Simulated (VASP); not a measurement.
All values below come from PBE GGA with spin-orbit coupling, VASP's PBE PAW potentials (set 64) (plane waves; VASP 6.6.1).

A VASP calculation is set up with these files.

File POSCAR:
```
AuZn
1
    3.1830936767     0.0000000000     0.0000000000
    0.0000000000     3.1830936767     0.0000000000
    0.0000000000     0.0000000000     3.1830936767
Zn Au
1 1
Direct
  0.5000000000   0.5000000000   0.5000000000
  0.0000000000   0.0000000000   0.0000000000
```

KPOINTS_OPT:
```
k-points along high-symmetry lines
8
Line-mode
Reciprocal
  0.000000   0.000000   0.000000 ! GAMMA
  0.000000   0.500000   0.000000 ! X

  0.000000   0.500000   0.000000 ! X
  0.500000   0.500000   0.000000 ! M

  0.500000   0.500000   0.000000 ! M
  0.000000   0.000000   0.000000 ! GAMMA

  0.000000   0.000000   0.000000 ! GAMMA
  0.500000   0.500000   0.500000 ! R

  0.500000   0.500000   0.500000 ! R
  0.000000   0.500000   0.000000 ! X

  0.500000   0.500000   0.500000 ! R
  0.500000   0.500000   0.000000 ! M
```

### KPOINTS
```
Automatic
0
G
 10 10 10
0 0 0
```

**INCAR**
```
SYSTEM=AuZn
PREC=Accurate; ENCUT=400; LREAL=F
LASPH=T
EDIFF=1E-6; NELM=100; ALGO=Normal
LMAXMIX=6
ISMEAR=0; SIGMA=0.05
GGA=PE; GGA_COMPAT=F
MAGMOM=6*0; LSORBIT=T
LWAVE=F; LCHARG=F
```

POTCAR, in this order: Zn Au (PBE.64 set). Program: vasp_ncl.

The resulting files:

### OSZICAR
```
       N       E                     dE             d eps       ncg     rms          rms(c)
DAV:   1     0.153496404686E+03    0.15350E+03   -0.95242E+03  3438   0.172E+03
DAV:   2     0.490895042919E+01   -0.14859E+03   -0.13923E+03  3458   0.373E+02
DAV:   3    -0.534462632011E+01   -0.10254E+02   -0.10068E+02  3838   0.106E+02
DAV:   4    -0.550164112659E+01   -0.15701E+00   -0.15687E+00  3710   0.128E+01
DAV:   5    -0.550377543256E+01   -0.21343E-02   -0.21342E-02  3788   0.146E+00    0.885E+00
DAV:   6    -0.507056963381E+01    0.43321E+00   -0.13444E+00  3676   0.145E+01    0.568E+00
DAV:   7    -0.504630495344E+01    0.24265E-01   -0.41022E-02  4288   0.493E+00    0.309E+00
DAV:   8    -0.503800495657E+01    0.83000E-02   -0.11338E-02  3692   0.128E+00    0.100E+00
DAV:   9    -0.503800471560E+01    0.24097E-06   -0.59280E-04  3720   0.252E-01    0.110E-01
DAV:  10    -0.503800394320E+01    0.77240E-06   -0.36108E-05  4902   0.140E-01    0.659E-02
DAV:  11    -0.503801207094E+01   -0.81277E-05   -0.26142E-05  3766   0.747E-02    0.139E-02
DAV:  12    -0.503801210757E+01   -0.36634E-07   -0.16687E-06  3102   0.300E-02
   1 F= -.50380121E+01 E0= -.50375278E+01  d E =-.968592E-03  mag=    -0.0000     0.0000    -0.0000
       N       E                     dE             ncg
```

**OUTCAR**
```
------------------------ aborting loop because EDIFF is reached ----------------------------------------
  FORCE on cell =-STRESS in cart. coord.  units (eV):
  Direction    XX          YY          ZZ          XY          YZ          ZX
  --------------------------------------------------------------------------------------
  Total       -0.0720629     -0.0720629     -0.0720629     -0.0000000      0.0000000     -0.0000000
  in kB       -3.5799277     -3.5799277     -3.5799277     -0.0000000      0.0000000     -0.0000000
  external PRESSURE =      -3.5799277 kB  Pullay stress =       0.0000000 kB
  volume of cell :       32.25
      direct lattice vectors                 reciprocal lattice vectors
     3.183093677  0.000000000  0.000000000     0.314159777  0.000000000  0.000000000
     0.000000000  3.183093677  0.000000000     0.000000000  0.314159777  0.000000000
     0.000000000  0.000000000  3.183093677     0.000000000  0.000000000  0.314159777
 POSITION                                       TOTAL-FORCE (eV/Angst)
 -----------------------------------------------------------------------------------
      1.59155      1.59155      1.59155         0.000000      0.000000      0.000000
      0.00000      0.00000      0.00000         0.000000      0.000000      0.000000
 -----------------------------------------------------------------------------------
    total drift:                                0.000000     -0.000000     -0.000000
  FREE ENERGIE OF THE ION-ELECTRON SYSTEM (eV)
  ---------------------------------------------------
  free  energy   TOTEN  =        -5.0380121076 eV

  energy  without entropy=       -5.0370435152  energy(sigma->0) =       -5.03752781

 Ion:    1  E_soc:     -0.0088058

 Ion:    2  E_soc:     -0.5745557
```
(Selected blocks of OUTCAR.)

OUTCAR:
```
 val. band max:        6.6943411402   @ k =   0.3000   0.1000   0.1000

 cond. band min:       6.7716222915   @ k =   0.4000   0.3000   0.2000


 Fermi energy:         6.7178351458

 k-point     1 :       0.0000    0.0000    0.0000
  band No.  band energies     occupation
      1      -3.6228      1.00000
      2      -3.6228      1.00000
      3      -1.3225      1.00000
      4      -1.3225      1.00000
      5      -1.3225      1.00000
      6      -1.3225      1.00000
      7      -0.7588      1.00000
      8      -0.7588      1.00000
      9      -0.7588      1.00000
     10      -0.7588      1.00000
     11      -0.5072      1.00000
     12      -0.5072      1.00000
     13       1.1069      1.00000
     14       1.1069      1.00000
     15       1.1069      1.00000
     16       1.1069      1.00000
     17       2.8931      1.00000
     18       2.8931      1.00000
     19       2.8931      1.00000
     20       2.8931      1.00000
     21       3.6073      1.00000
     22       3.6073      1.00000
     23      10.8418      0.00000
     24      10.8418      0.00000
     25      11.9632      0.00000
     26      11.9632      0.00000
     27      11.9632      0.00000
     28      11.9632      0.00000
     29      15.1036      0.00000
     30      15.1036      0.00000

 k-point     2 :       0.1000    0.0000    0.0000
  band No.  band energies     occupation
      1      -3.4509      1.00000
      2      -3.4509      1.00000
      3      -1.2897      1.00000
      4      -1.2897      1.00000
      5      -1.2770      1.00000
      6      -1.2770      1.00000
      7      -0.7567      1.00000
      8      -0.7567      1.00000
      9      -0.7466      1.00000
     10      -0.7466      1.00000
     11      -0.5051      1.00000
     12      -0.5051      1.00000
     13       1.0741      1.00000
     14       1.0741      1.00000
     15       1.1283      1.00000
     16       1.1283      1.00000
     17       2.7952      1.00000
     18       2.7952      1.00000
...
```

The compound is AuZn in the CsCl type structure. It was relaxed first. It is a metal: the "val. band max" and "cond. band min" in OUTCAR are only the levels next to the Fermi energy on this k-mesh, not the edges of a gap.
